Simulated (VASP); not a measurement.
Level of theory: r2SCAN meta-GGA, VASP's PBE PAW potentials (set 64) (plane waves; VASP). For the first row: Run with 400 eV cut-off, 11×11×6 Γ-centred mesh, tetrahedra with Blöchl corrections, potentials Ti_sv Se.

| system | energy (eV/atom) |
|---|---|
| TiSe$_{2}$ (1T layered) | -15.1614 |
| Ti (hcp) | -12.9420 |
| Se (trig) | -14.3080 |

The references are the elements' solids at the same level; no temperature or zero-point terms are added.

Q: What is the formation energy per atom of TiSe2?

A: The references average (1×(-12.9420) + 2×(-14.3080))/3 = -13.8527 eV, so the formation energy is -15.1614 − (-13.8527) = -1.309 eV/atom.
